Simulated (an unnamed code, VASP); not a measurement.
# Cross-check of HfTe2 between VASP and the unnamed code

Wanted: the spread between two codes on one cell, functional and k mesh. The cell is taken from a series of runs on this material, whose earlier steps may have relaxed, scaled, displaced or heated it; both programs get it as it stands.

Main program and level: unnamed code; plane waves, with VASP 6.6.1 beside it; LDA.

**1. The structure**

The cell holds 3 atoms: 1 Hf and 2 Te. Cell: a = 3.802 Å, b = 3.830 Å, c = 31.000 Å, α = 90.0°, β = 90.0°, γ = 119.8°. Vacuum lies along c.

Coordinates:

```xyz
3
Lattice="3.8019 0.0000 0.0000 -1.9010 3.3255 0.0000 0.0000 0.0000 31.0000" Properties=species:S:1:pos:R:3
Hf    0.0000    2.2226   10.0000
Te    1.9010    1.1057   11.8249
Te    1.9010    1.1057    8.1751
```

**2. VASP: zone-centre phonons, LDA**

Second derivatives magnify differences that forces hide, and they need a tight electronic threshold.

Lines of VASP's logs that name or quote its potential files are left out.

File INCAR:

```
SYSTEM = HfTe2
PREC = Accurate
ENCUT = 500
EDIFF = 1E-08
NELM = 120
ISMEAR = 0
SIGMA = 0.02
LREAL = .FALSE.
ALGO = Normal
GGA = PW92
NBANDS = 17
LASPH = .TRUE.
LORBIT = 11
LWAVE = .FALSE.
LCHARG = .FALSE.
ISIF = 2
IBRION = 8
GGA_COMPAT = .FALSE.
EFERMI = MIDGAP
NELMDL = -8
KPAR = 2
```

File POSCAR:

```
HfTe2
1.0
    3.8019208911      0.0000000000      0.0000000000
   -1.9009604455      3.3254856756      0.0000000000
    0.0000000000      0.0000000000     31.0000000000
Hf Te
1 2
Direct
    0.3341755933      0.6683511865      0.3225806452
    0.6662455368      0.3324910734      0.3814473884
    0.6662455368      0.3324910734      0.2637139020
```

File KPOINTS:

```
Automatic mesh
0
Gamma
12 12 1
0 0 0
```

PAW data sets: Hf_pv and Te (LDA family, release 64).

Launch:

```bash
> mpirun -np 2 vasp_std
```

Numbers of over 12 decimals in the logs are rounded to 6 here.

Output:

```text
[banner, memory and clock lines left out]
running    2 mpi-ranks, on    1 nodes
 distrk:  each k-point on    1 cores,    2 groups
 distr:  one band on    1 cores,    1 groups

 POSCAR found type information on POSCAR HfTe
 POSCAR found :  2 types and       3 ions
|                                                                             |
|               ----> ADVICE to this user running VASP <----                  |
|                                                                             |
|     You enforced a specific xc type in the INCAR file but a different       |
|     [... a line on the potential file left out ...]
|     I HOPE YOU KNOW WHAT YOU ARE DOING!                                     |
|                                                                             |

 LDA part: xc-table for (Slater(with rela. corr.)+PW92), standard interpolation
 POSCAR, INCAR and KPOINTS ok, starting setup
 FFT: planning ... GRIDC
 FFT: planning ... GRID_SOFT
 FFT: planning ... GRID
 WAVECAR not read
 entering main loop
       N       E                     dE             d eps       ncg     rms          rms(c)
DAV:   1     0.956215547462E+02    0.95622E+02   -0.85112E+03  1806   0.864E+02
DAV:   2    -0.110578680799E+02   -0.10668E+03   -0.10446E+03  1976   0.150E+02
DAV:   3    -0.208235657225E+02   -0.97657E+01   -0.97272E+01  2204   0.452E+01
DAV:   4    -0.210773746481E+02   -0.25381E+00   -0.25355E+00  2370   0.798E+00
DAV:   5    -0.210805176587E+02   -0.31430E-02   -0.31422E-02  2352   0.938E-01
DAV:   6    -0.210805909396E+02   -0.73281E-04   -0.73279E-04  2400   0.985E-02
DAV:   7    -0.210805924582E+02   -0.15186E-05   -0.15185E-05  2393   0.156E-02
DAV:   8    -0.210805924974E+02   -0.39237E-07   -0.39221E-07  2376   0.194E-03    0.434E+01
DAV:   9    -0.202406706081E+02    0.83992E+00   -0.30004E+00  1589   0.723E+00    0.309E+01
DAV:  10    -0.202219674112E+02    0.18703E-01   -0.18127E+00  1819   0.644E+00    0.115E+01
DAV:  11    -0.201110946811E+02    0.11087E+00   -0.48882E-01  1770   0.304E+00    0.818E-01
DAV:  12    -0.201104542573E+02    0.64042E-03   -0.35371E-02  1904   0.891E-01    0.111E+00
DAV:  13    -0.201102939157E+02    0.16034E-03   -0.58761E-03  1717   0.380E-01    0.305E-01
DAV:  14    -0.201103377310E+02   -0.43815E-04   -0.97288E-04  1710   0.160E-01    0.343E-01
[...]
DAV:  25    -0.201111968384E+02   -0.23411E-05   -0.34458E-08  1632   0.592E-04    0.177E-03
DAV:  26    -0.201111981138E+02   -0.12755E-05   -0.23799E-08  1610   0.534E-04    0.254E-04
DAV:  27    -0.201111995097E+02   -0.13958E-05   -0.19423E-08  1389   0.333E-04    0.359E-04
DAV:  28    -0.201112000360E+02   -0.52632E-06   -0.53171E-09  1527   0.176E-04    0.357E-04
DAV:  29    -0.201112002951E+02   -0.25908E-06   -0.12611E-09  1471   0.112E-04    0.356E-04
DAV:  30    -0.201112003757E+02   -0.80658E-07   -0.28788E-11  1486   0.799E-05    0.468E-05
DAV:  31    -0.201112003947E+02   -0.19002E-07    0.57374E-10  1215   0.406E-05    0.651E-05
DAV:  32    -0.201112004034E+02   -0.86602E-08    0.64474E-10  1053   0.199E-05
   1 F= -.20111200E+02 E0= -.20111200E+02  d E =-.165364E-06
 Linear response reoptimize wavefunctions to high precision
DAV:   1    -0.201112004065E+02   -0.31505E-08    0.67737E-10  1464   0.135E-05
DAV:   2    -0.201112004065E+02   -0.11823E-10    0.69132E-10   804   0.454E-06
 Linear response DOF=           6
 Linear response progress:
  Degree of freedom:   1/  6
       N       E                     dE             d eps       ncg     rms          rms(c)
RMM:   1    -0.211004191995E+00   -0.21100E+00    0.48158E+00  2719   0.128E+01
RMM:   2    -0.219711669573E+00   -0.87075E-02   -0.39283E-02  3830   0.122E+00    0.614E-01
RMM:   3    -0.219482781050E+00    0.22889E-03   -0.22701E-03  5307   0.218E-01    0.287E-01
RMM:   4    -0.219219146611E+00    0.26363E-03   -0.22556E-04  5464   0.650E-02    0.177E-01
RMM:   5    -0.219011483077E+00    0.20766E-03   -0.37581E-05  5493   0.320E-02    0.224E-02
RMM:   6    -0.218990746838E+00    0.20736E-04   -0.11083E-05  5688   0.971E-03    0.645E-03
RMM:   7    -0.218988842399E+00    0.19044E-05   -0.54055E-06  5759   0.312E-03    0.384E-03
RMM:   8    -0.218987606547E+00    0.12359E-05   -0.55959E-07  5851   0.117E-03    0.153E-03
RMM:   9    -0.218986836728E+00    0.76982E-06   -0.56486E-07  5974   0.532E-04    0.138E-04
RMM:  10    -0.218986517527E+00    0.31920E-06    0.32078E-07  5944   0.239E-04    0.579E-05
RMM:  11    -0.218986525353E+00   -0.78260E-08   -0.59096E-07  5978   0.128E-04    0.607E-05
RMM:  12    -0.218986420369E+00    0.10498E-06   -0.35903E-07  5988   0.724E-05    0.306E-05
RMM:  13    -0.218986362782E+00    0.57587E-07   -0.25650E-07  6143   0.445E-05    0.685E-06
RMM:  14    -0.218986330325E+00    0.32457E-07   -0.13385E-07  5980   0.270E-05    0.663E-06
RMM:  15    -0.218986322799E+00    0.75254E-08   -0.11524E-07  4766   0.167E-05    0.158E-06
RMM:  16    -0.218986313990E+00    0.88093E-08   -0.35260E-08  3522   0.105E-05    0.233E-06
 first order change of Fermi-energy   0.17466E-03
 force on displaced ion       1 direction 1 :  -5.896   0.001   0.000
 Linear response progress:
  Degree of freedom:   2/  6
       N       E                     dE             d eps       ncg     rms          rms(c)
RMM:   1    -0.211329458755E+00   -0.21133E+00    0.48083E+00  1585   0.128E+01
[...]
RMM:   6    -0.263440623460E+00    0.10901E-03   -0.43610E-05  2873   0.292E-02    0.735E-03
RMM:   7    -0.263449018883E+00   -0.83954E-05    0.13606E-05  3270   0.982E-03    0.100E-02
RMM:   8    -0.263453436012E+00   -0.44171E-05    0.40663E-05  3336   0.443E-03    0.836E-03
RMM:   9    -0.263459714421E+00   -0.62784E-05    0.37009E-05  3091   0.353E-03    0.113E-03
RMM:  10    -0.263458595211E+00    0.11192E-05    0.24378E-05  3182   0.183E-03    0.101E-03
RMM:  11    -0.263457935843E+00    0.65937E-06    0.17163E-05  3055   0.118E-03    0.629E-04
RMM:  12    -0.263457557162E+00    0.37868E-06    0.11399E-05  3071   0.722E-04    0.911E-04
RMM:  13    -0.263457552108E+00    0.50538E-08    0.68469E-06  3363   0.407E-04    0.500E-04
RMM:  14    -0.263457196349E+00    0.35576E-06    0.44319E-06  2978   0.351E-04    0.495E-05
RMM:  15    -0.263457270166E+00   -0.73817E-07    0.27698E-06  3135   0.185E-04    0.253E-04
RMM:  16    -0.263457238148E+00    0.32019E-07    0.18108E-06  3189   0.110E-04    0.389E-05
RMM:  17    -0.263457179827E+00    0.58321E-07    0.11274E-06  3066   0.859E-05    0.894E-05
RMM:  18    -0.263457149576E+00    0.30250E-07    0.75313E-07  3106   0.583E-05    0.798E-05
RMM:  19    -0.263457139334E+00    0.10242E-07    0.51692E-07  3068   0.379E-05    0.177E-05
RMM:  20    -0.263457135421E+00    0.39133E-08    0.35868E-07  3012   0.260E-05    0.346E-05
RMM:  21    -0.263457135200E+00    0.22087E-09    0.24821E-07  2957   0.179E-05    0.188E-05
RMM:  22    -0.263457133293E+00    0.19066E-08    0.15833E-07  2884   0.117E-05    0.126E-06
RMM:  23    -0.263457134780E+00   -0.14870E-08    0.98491E-08  2844   0.683E-06    0.504E-06
 first order change of Fermi-energy   0.15631E-03
 force on displaced ion       1 direction 3 :   0.000   0.002 -12.588
 Linear response progress:
  Degree of freedom:   4/  6
       N       E                     dE             d eps       ncg     rms          rms(c)
RMM:   1    -0.430813328231E-01   -0.43081E-01    0.40529E-02  6144   0.102E+00
RMM:   2    -0.439660306870E-01   -0.88470E-03   -0.20233E-03  4586   0.238E-01    0.272E-01
RMM:   3    -0.440559276645E-01   -0.89897E-04   -0.26947E-04  4350   0.868E-02    0.167E-01
RMM:   4    -0.442727513926E-01   -0.21682E-03   -0.10654E-04  4245   0.530E-02    0.822E-03
RMM:   5    -0.442570257750E-01    0.15726E-04   -0.57687E-06  4628   0.138E-02    0.528E-03
RMM:   6    -0.442458814239E-01    0.11144E-04   -0.73682E-07  4602   0.496E-03    0.291E-03
RMM:   7    -0.442435960920E-01    0.22853E-05   -0.68711E-08  4831   0.144E-03    0.153E-03
RMM:   8    -0.442434619459E-01    0.13415E-06   -0.33001E-08  4935   0.428E-04    0.511E-04
RMM:   9    -0.442437116028E-01   -0.24966E-06   -0.51030E-09  4860   0.142E-04    0.142E-04
RMM:  10    -0.442437706656E-01   -0.59063E-07    0.39114E-09  4969   0.477E-05    0.283E-05
RMM:  11    -0.442437584879E-01    0.12178E-07    0.58219E-09  4959   0.138E-05    0.204E-05
RMM:  12    -0.442437244959E-01    0.33992E-07   -0.25284E-09  4265   0.925E-06    0.317E-06
RMM:  13    -0.442437265203E-01   -0.20245E-08   -0.70379E-10  4812   0.363E-06    0.288E-06
 first order change of Fermi-energy   0.31006E-04
 force on displaced ion       2 direction 1 :  -2.225   0.020  -0.002
 Linear response progress:
  Degree of freedom:   5/  6
       N       E                     dE             d eps       ncg     rms          rms(c)
RMM:   1    -0.433153487210E-01   -0.43315E-01    0.41234E-02  3564   0.102E+00
RMM:   2    -0.441546171570E-01   -0.83927E-03   -0.20614E-03  2674   0.240E-01    0.272E-01
RMM:   3    -0.442414236533E-01   -0.86806E-04   -0.26282E-04  2513   0.873E-02    0.167E-01
RMM:   4    -0.444542020546E-01   -0.21278E-03   -0.10270E-04  2457   0.531E-02    0.821E-03
RMM:   5    -0.444388353598E-01    0.15367E-04   -0.52573E-06  2665   0.135E-02    0.517E-03
RMM:   6    -0.444274833033E-01    0.11352E-04   -0.78187E-07  2640   0.489E-03    0.288E-03
RMM:   7    -0.444247842521E-01    0.26991E-05   -0.61169E-08  2863   0.142E-03    0.158E-03
RMM:   8    -0.444246710092E-01    0.11324E-06   -0.17097E-08  2890   0.428E-04    0.532E-04
RMM:   9    -0.444248479418E-01   -0.17693E-06    0.41908E-09  2802   0.148E-04    0.167E-04
RMM:  10    -0.444249623774E-01   -0.11444E-06    0.60146E-10  2839   0.648E-05    0.287E-05
RMM:  11    -0.444249280102E-01    0.34367E-07    0.79216E-09  2774   0.199E-05    0.396E-05
RMM:  12    -0.444249021714E-01    0.25839E-07   -0.17943E-09  2586   0.108E-05    0.493E-06
RMM:  13    -0.444249080872E-01   -0.59158E-08   -0.16064E-09  2591   0.539E-06    0.453E-06
 first order change of Fermi-energy  -0.33979E+00
 force on displaced ion       2 direction 2 :  -0.000  -2.436   0.020
 Linear response progress:
  Degree of freedom:   6/  6
       N       E                     dE             d eps       ncg     rms          rms(c)
RMM:   1    -0.813637247242E-01   -0.81364E-01    0.62938E-02  3507   0.109E+00
RMM:   2    -0.812358952079E-01    0.12783E-03   -0.25429E-03  2777   0.260E-01    0.447E-01
RMM:   3    -0.810240487784E-01    0.21185E-03   -0.52370E-04  2488   0.107E-01    0.248E-01
RMM:   4    -0.809784984961E-01    0.45550E-04   -0.14698E-04  2423   0.542E-02    0.782E-02
RMM:   5    -0.809666670658E-01    0.11831E-04   -0.29585E-05  2522   0.250E-02    0.145E-02
RMM:   6    -0.809586978086E-01    0.79693E-05   -0.18040E-06  2607   0.764E-03    0.867E-03
RMM:   7    -0.809546952474E-01    0.40026E-05   -0.66796E-07  2646   0.386E-03    0.290E-03
RMM:   8    -0.809559439635E-01   -0.12487E-05   -0.61474E-08  2608   0.127E-03    0.224E-03
RMM:   9    -0.809576608577E-01   -0.17169E-05   -0.51938E-08  2702   0.854E-04    0.778E-04
RMM:  10    -0.809583867861E-01   -0.72593E-06   -0.26004E-08  2560   0.431E-04    0.243E-04
RMM:  11    -0.809589167024E-01   -0.52992E-06   -0.98623E-09  2691   0.252E-04    0.123E-04
RMM:  12    -0.809601649438E-01   -0.12482E-05   -0.69658E-08  2769   0.509E-04    0.360E-04
RMM:  13    -0.809601935350E-01   -0.28591E-07   -0.64781E-10  2822   0.105E-04    0.154E-04
RMM:  14    -0.809604233123E-01   -0.22978E-06   -0.72695E-09  2763   0.137E-04    0.899E-05
RMM:  15    -0.809605130827E-01   -0.89770E-07   -0.35512E-09  2826   0.110E-04    0.643E-05
RMM:  16    -0.809605300780E-01   -0.16995E-07   -0.74258E-09  2803   0.589E-05    0.345E-05
RMM:  17    -0.809605363123E-01   -0.62343E-08   -0.23052E-08  2807   0.323E-05    0.257E-05
 first order change of Fermi-energy   0.98935E+00
 force on displaced ion       2 direction 3 :   0.000   0.059  -9.198
 Linear response finished
```

Parts of OUTCAR (step 2):

```text
ion  position               nearest neighbor table
   1  0.334  0.668  0.323-   2 2.86   3 2.86   2 2.86   3 2.86   2 2.86   3 2.86
   2  0.666  0.332  0.381-   1 2.86   1 2.86   1 2.86   3 3.65
   3  0.666  0.332  0.264-   1 2.86   1 2.86   1 2.86   2 3.65

  LATTYP: Found a base centered orthorhombic cell.
 ALAT       =     3.8019208911
 B/A-ratio  =     1.7493713156
 C/A-ratio  =     8.1537730237

 Subroutine GETGRP returns: Found  4 space group operations
 (whereof  2 operations were pure point group operations)

The static configuration has the point symmetry C_1h.
 The point group associated with its full space group is C_2v.

 Found     43 irreducible k-points:

   k-points           NKPTS =     43   k-points in BZ     NKDIM =     43   number of bands    NBANDS=     17

   dimension x,y,z NGX =    28 NGY =   28 NGZ =  240
   dimension x,y,z NGXF=    56 NGYF=   56 NGZF=  480

   ENCUT  =  500.0 eV  36.75 Ry    6.06 a.u.   6.93  6.98 56.52*2*pi/ulx,y,z

   NELECT =      22.0000    total number of electrons

 k-points in reciprocal lattice and weights: Automatic mesh
   0.00000000  0.00000000  0.00000000       0.007
   0.08333333  0.00000000  0.00000000       0.028
   0.16666667  0.00000000  0.00000000       0.028
   0.25000000  0.00000000  0.00000000       0.028
   0.33333333  0.00000000  0.00000000       0.028
   0.41666667  0.00000000  0.00000000       0.028
   0.50000000  0.00000000  0.00000000       0.014
   0.00000000  0.08333333  0.00000000       0.014
   0.08333333  0.08333333  0.00000000       0.028
[...]
0.16666667  0.41666667  0.00000000       0.014
   0.00000000  0.50000000  0.00000000       0.007

 average (electrostatic) potential at core
       1 -46.0331       2 -97.3793       3 -97.3793

  Total       -0.1877817     -0.5183416      0.0474140     -0.0000000      0.0000000      0.0000000
  in kB       -0.7676160     -2.1188822      0.1938194     -0.0000000      0.0000000      0.0000000
  external PRESSURE =      -0.8975596 kB  Pullay stress =       0.0000000 kB

  energy-cutoff  :      500.00
  volume of cell :      391.94
      direct lattice vectors                 reciprocal lattice vectors
     3.801920891  0.000000000  0.000000000     0.263024936  0.150353978  0.000000000
    -1.900960445  3.325485676  0.000000000     0.000000000  0.300707956  0.000000000
     0.000000000  0.000000000 31.000000000     0.000000000  0.000000000  0.032258065

 POSITION                                       TOTAL-FORCE (eV/Angst)
 -----------------------------------------------------------------------------------
      0.00000      2.22259     10.00000        -0.000000     -0.000257      0.000000
      1.90096      1.10569     11.82487         0.000000      0.000128      0.014824
      1.90096      1.10569      8.17513         0.000000      0.000128     -0.014824
 -----------------------------------------------------------------------------------
    total drift:                               -0.000000     -0.000083     -0.000007

 Eigenvectors and eigenvalues of the dynamical matrix
 ----------------------------------------------------

   1 f  =    5.411806 THz    34.003377 2PiTHz  180.518403 cm-1    22.381419 meV
             X         Y         Z           dx          dy          dz
      0.000000  2.222592 10.000000    -0.000000   -0.000000   -0.767144
      1.900960  1.105694 11.824869    -0.000000   -0.003661    0.453576
      1.900960  1.105694  8.175131     0.000000    0.003661    0.453576

   2 f  =    4.815155 THz    30.254509 2PiTHz  160.616273 cm-1    19.913871 meV
             X         Y         Z           dx          dy          dz
      0.000000  2.222592 10.000000     0.000000    0.010166    0.000000
      1.900960  1.105694 11.824869    -0.000000   -0.005810    0.707046
      1.900960  1.105694  8.175131    -0.000000   -0.005810   -0.707046

   3 f  =    3.865839 THz    24.289780 2PiTHz  128.950496 cm-1    15.987817 meV
             X         Y         Z           dx          dy          dz
      0.000000  2.222592 10.000000     0.000000    0.767170    0.000000
      1.900960  1.105694 11.824869    -0.000000   -0.453475   -0.009241
      1.900960  1.105694  8.175131    -0.000000   -0.453475    0.009241

   4 f  =    3.703211 THz    23.267964 2PiTHz  123.525838 cm-1    15.315245 meV
             X         Y         Z           dx          dy          dz
      0.000000  2.222592 10.000000     0.767239   -0.000000   -0.000000
      1.900960  1.105694 11.824869    -0.453511    0.000000    0.000000
      1.900960  1.105694  8.175131    -0.453511    0.000000   -0.000000

   5 f  =    1.784220 THz    11.210585 2PiTHz   59.515174 cm-1     7.378938 meV
             X         Y         Z           dx          dy          dz
      0.000000  2.222592 10.000000     0.000000   -0.000000   -0.004000
      1.900960  1.105694 11.824869     0.000000    0.707097    0.002325
      1.900960  1.105694  8.175131    -0.000000   -0.707097    0.002325

   6 f  =    1.697630 THz    10.666525 2PiTHz   56.626848 cm-1     7.020831 meV
             X         Y         Z           dx          dy          dz
      0.000000  2.222592 10.000000     0.000000    0.000000   -0.000000
      1.900960  1.105694 11.824869    -0.707107    0.000000    0.000000
      1.900960  1.105694  8.175131     0.707107   -0.000000    0.000000

   7 f/i=    0.000487 THz     0.003060 2PiTHz    0.016245 cm-1     0.002014 meV
             X         Y         Z           dx          dy          dz
      0.000000  2.222592 10.000000     0.000000   -0.000000    0.641462
      1.900960  1.105694 11.824869     0.000000    0.000031    0.542460
      1.900960  1.105694  8.175131     0.000000   -0.000031    0.542460

   8 f/i=    0.000815 THz     0.005120 2PiTHz    0.027184 cm-1     0.003370 meV
             X         Y         Z           dx          dy          dz
      0.000000  2.222592 10.000000     0.641362    0.000000   -0.000000
      1.900960  1.105694 11.824869     0.542520    0.000000   -0.000000
      1.900960  1.105694  8.175131     0.542520    0.000000   -0.000000

   9 f/i=    0.001341 THz     0.008426 2PiTHz    0.044733 cm-1     0.005546 meV
             X         Y         Z           dx          dy          dz
      0.000000  2.222592 10.000000    -0.000000    0.641363    0.000000
      1.900960  1.105694 11.824869    -0.000000    0.542519   -0.000153
      1.900960  1.105694  8.175131    -0.000000    0.542519    0.000153

 ELASTIC MODULI CONTR FROM IONIC RELAXATION (kBar)
 Direction    XX          YY          ZZ          XY          YZ          ZX
 --------------------------------------------------------------------------------
 XX         -48.0555    -13.3676    -98.4703     -0.0000      0.0000     -0.0000
 YY         -13.3676    -44.4282    -99.2948     -0.0000     -0.0000     -0.0000
 ZZ         -98.4703    -99.2948   -328.7740     -0.0000     -0.0000     -0.0000
 XY          -0.0000     -0.0000     -0.0000    -24.4217      0.0000      0.0000
 YZ          -0.0000     -0.0000     -0.0000      0.0000    -40.3713     -0.0000
 ZX          -0.0000     -0.0000     -0.0000      0.0000     -0.0000    -34.7872
 --------------------------------------------------------------------------------
```

(Part 1 of 2 ends here.)

[Lines on the potential files, build, host, timing and source positions are cut from VASP's logs without a mark.]

[Logs are printed without paths, hosts, clocks, repeated set-up lines and the standing remarks that a program may print on its own settings, such as how far it seeks lower states.]

[Hosts, paths, dates, database ids (printed as entryN), source tags and the programs' standing remarks are cut or masked in the printed files.]

[VASP runs that did not converge can be left out without a line of their own.]
